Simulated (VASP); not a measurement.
Computed with r2SCAN meta-GGA, VASP's PBE PAW potentials (set 64) (plane waves; VASP 6.6.1).

VASP ran on this input.

### KPOINTS
```
Automatic mesh
0
Gamma
8 8 8
0 0 0
```

### INCAR
```
! general
SYSTEM  = MgSe
PREC    = Accurate
ENCUT   = 480
LREAL   = .False.
LASPH   = .True.

! electronic loop
EDIFF   = 1E-7
NELM    = 100
ALGO    = Normal
LMAXMIX = 4
LMIXTAU = .True.

! smearing
ISMEAR  = 0
SIGMA   = 0.05

! functional
METAGGA = R2SCAN

! ions
IBRION  = 2
NSW     = 40
ISIF    = 3
EDIFFG  = -0.01
PSTRESS = 100

! output
LWAVE   = .False.
LCHARG  = .False.
```

### POSCAR
```
MgSe
1
    0.0000000000     2.6279110655     2.6279110655
    2.6279110655    -0.0000000000     2.6279110655
    2.6279110655     2.6279110655     0.0000000000
Mg Se
1 1
Direct
  0.0000000000   0.0000000000   0.0000000000
  0.5000000000   0.5000000000   0.5000000000
```

POTCAR, in this order: Mg Se (PBE.64 set). Program: vasp_std.

Output

**OUTCAR**
```
 ion  position               nearest neighbor table
   1  0.000  0.000  0.000-   2 2.63   2 2.63   2 2.63   2 2.63   2 2.63   2 2.63
   2  0.500  0.500  0.500-   1 2.63   1 2.63   1 2.63   1 2.63   1 2.63   1 2.63
  LATTYP: Found a face centered cubic cell.
 ALAT       =     5.2558221310
 Subroutine PRICEL returns:
 Original cell was already a primitive cell.
 Subroutine GETGRP returns: Found 48 space group operations
The static configuration has the point symmetry O_h .
The dynamic configuration has the point symmetry O_h .
 Subroutine INISYM returns: Found 48 space group operations
 Subroutine IBZKPT returns following result:
 Found     29 irreducible k-points:

 Following reciprocal coordinates:
            Coordinates               Weight
  0.000000  0.000000  0.000000      1.000000
  0.125000  0.000000  0.000000      8.000000
  0.250000  0.000000  0.000000      8.000000
  0.375000  0.000000  0.000000      8.000000
  0.500000  0.000000  0.000000      4.000000
  0.125000  0.125000  0.000000      6.000000
  0.250000  0.125000  0.000000     24.000000
  0.375000  0.125000  0.000000     24.000000
  0.500000  0.125000  0.000000     24.000000
...
```

### OSZICAR
```
       N       E                     dE             d eps       ncg     rms          rms(c)
DAV:   1     0.896192313226E+01    0.89619E+01   -0.35822E+03   488   0.778E+02
DAV:   2    -0.216772578517E+02   -0.30639E+02   -0.28862E+02   648   0.104E+02
DAV:   3    -0.225011559180E+02   -0.82390E+00   -0.82390E+00   552   0.238E+01
DAV:   4    -0.225033090523E+02   -0.21531E-02   -0.21531E-02   776   0.142E+00
DAV:   5    -0.225033102292E+02   -0.11768E-05   -0.11768E-05   552   0.245E-02    0.367E+00
DAV:   6    -0.211918482650E+02    0.13115E+01   -0.90023E-01   568   0.691E+00    0.276E+00
DAV:   7    -0.210153137102E+02    0.17653E+00   -0.44790E-01   464   0.387E+00    0.767E-01
DAV:   8    -0.211973525725E+02   -0.18204E+00   -0.28701E-01   528   0.417E+00    0.727E-01
DAV:   9    -0.212279745919E+02   -0.30622E-01   -0.23750E-02   512   0.148E+00    0.157E-01
DAV:  10    -0.212435624234E+02   -0.15588E-01   -0.20438E-03   536   0.454E-01    0.133E-01
DAV:  11    -0.212442300821E+02   -0.66766E-03   -0.16687E-05   672   0.482E-02    0.131E-01
DAV:  12    -0.212470617099E+02   -0.28316E-02   -0.36023E-04   464   0.249E-01    0.790E-02
DAV:  13    -0.212530405438E+02   -0.59788E-02   -0.34428E-03   496   0.771E-01    0.349E-02
DAV:  14    -0.212530572707E+02   -0.16727E-04   -0.18079E-05   584   0.396E-02    0.310E-02
DAV:  15    -0.212530556003E+02    0.16703E-05   -0.20315E-06   568   0.135E-02    0.208E-02
DAV:  16    -0.212530517995E+02    0.38008E-05   -0.18970E-05   488   0.477E-02    0.130E-02
DAV:  17    -0.212530666759E+02   -0.14876E-04   -0.49000E-06   488   0.253E-02    0.680E-03
DAV:  18    -0.212530626055E+02    0.40704E-05   -0.71154E-07   480   0.928E-03    0.161E-03
DAV:  19    -0.212530635672E+02   -0.96164E-06   -0.54073E-08   328   0.306E-03    0.316E-04
DAV:  20    -0.212530630747E+02    0.49252E-06   -0.15740E-08   272   0.145E-03    0.503E-04
DAV:  21    -0.212530631941E+02   -0.11940E-06   -0.25871E-09   232   0.678E-04    0.389E-04
DAV:  22    -0.212530631275E+02    0.66612E-07   -0.35516E-09   232   0.646E-04
   1 F= -.18987629E+02 E0= -.18987629E+02  d E =-.189876E+02
```

OUTCAR:
```
------------------------ aborting loop because EDIFF is reached ----------------------------------------
  FORCE on cell =-STRESS in cart. coord.  units (eV):
  Direction    XX          YY          ZZ          XY          YZ          ZX
  --------------------------------------------------------------------------------------
  Total        2.2519304      2.2519304      2.2519304     -0.0000000      0.0000000     -0.0000000
  in kB       99.4039303     99.4039303     99.4039303     -0.0000000      0.0000000     -0.0000000
  external PRESSURE =      -0.5960697 kB  Pullay stress =     100.0000000 kB
  volume of cell :       36.30
      direct lattice vectors                 reciprocal lattice vectors
     0.000000000  2.627911066  2.627911066    -0.190265191  0.190265191  0.190265191
     2.627911066  0.000000000  2.627911066     0.190265191 -0.190265191  0.190265191
     2.627911066  2.627911066  0.000000000     0.190265191  0.190265191 -0.190265191
 POSITION                                       TOTAL-FORCE (eV/Angst)
 -----------------------------------------------------------------------------------
      0.00000      0.00000      0.00000         0.000000     -0.000000      0.000000
      2.62791      2.62791      2.62791        -0.000000      0.000000     -0.000000
 -----------------------------------------------------------------------------------
    total drift:                                0.000000      0.000000      0.000000
  FREE ENERGIE OF THE ION-ELECTRON SYSTEM (eV)
  ---------------------------------------------------
  free  energy   TOTEN  =       -21.2530631275 eV

  energy  without entropy=      -21.2530631275  energy(sigma->0) =      -21.25306313
  enthalpy is  TOTEN    =       -18.9876291799 eV   P V=        2.2654339476

 reached required accuracy - stopping structural energy minimisation
```
(Selected blocks of OUTCAR.)

The compound is MgSe in the rock salt structure. It was relaxed first under an external pressure of 10 GPa.
